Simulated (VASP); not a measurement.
VASP runs on PbO2 (space group P4_2/mnm) share one base input (PBE GGA, plane waves, VASP's PBE PAW potentials (set 64)) and change the settings named in each case.

KPOINTS:
```
Automatic mesh
0
Gamma
6 6 8
0 0 0
```

POSCAR:
```
PbO2
1
    4.8880680000     0.0000000000     0.0000000000
    0.0000000000     4.8880680000     0.0000000000
    0.0000000000     0.0000000000     3.3360470000
Pb O
2 4
Direct
  0.0000000000   0.0000000000   0.0000000000
  0.5000000000   0.5000000000   0.5000000000
  0.3074300000   0.3074300000   0.0000000000
  0.6925700000   0.6925700000   0.0000000000
  0.1925700000   0.8074300000   0.5000000000
  0.8074300000   0.1925700000   0.5000000000
```

INCAR:
```
ALGO=Normal
EDIFF=1E-6
ENCUT=400
GGA=PE
ISIF=2
ISMEAR=0
LASPH=.TRUE.
LCHARG=.FALSE.
LMAXMIX=4
LREAL=.FALSE.
LWAVE=.FALSE.
NELM=100
PREC=Accurate
SIGMA=0.136
SYSTEM=PbO2
```

POTCAR, in this order: Pb_d O (PBE.64 set). Program: vasp_std.

```
change                                                                                                                                                              E(σ→0) (eV/atom)  pressure (GPa)  largest force (eV/Å)  −TS (eV)
------------------------------------------------------------------------------------------------------------------------------------------------------------------  ----------------  --------------  --------------------  --------
base run                                                                                                                                                                     -5.2455           12.38                 0.230   -0.0013
GGA = PS                                                                                                                                                                     -5.6542            6.15                 0.169   -0.0013
GGA_COMPAT = .FALSE., LNONCOLLINEAR = .TRUE., LSORBIT = .TRUE., MAGMOM = 0.0 0.0 0.0 0.0 0.0 0.0 0.0 0.0 0.0 0.0 0.0 0.0 0.0 0.0 0.0 0.0 0.0 0.0, program vasp_ncl           -5.3659           12.04                 0.219   -0.0013
KPOINTS 3×3×5 Γ-centred mesh                                                                                                                                                 -5.2463           12.75                 0.262   -0.0035
```
 Energies of different potentials or functionals have different zeros.  Unless said otherwise, spin-orbit coupling is left out, though it shifts the bands of the heavy elements here. At 400 eV the pressure can carry a Pulay error.

Left out are runs that ran out of time, are held back, or changed the cell or the kind of run, fixed moments of cells without a moment, rows past the twelfth, gaps on odd meshes, pressures of charged cells and columns that move by less than the noise.

The structure comes from a computed database's PbO2 entry; how it stands against other phases isn't given here. The cell was not relaxed at this level, forces remain on its atoms, its lattice was scaled by up to 2.5 %.
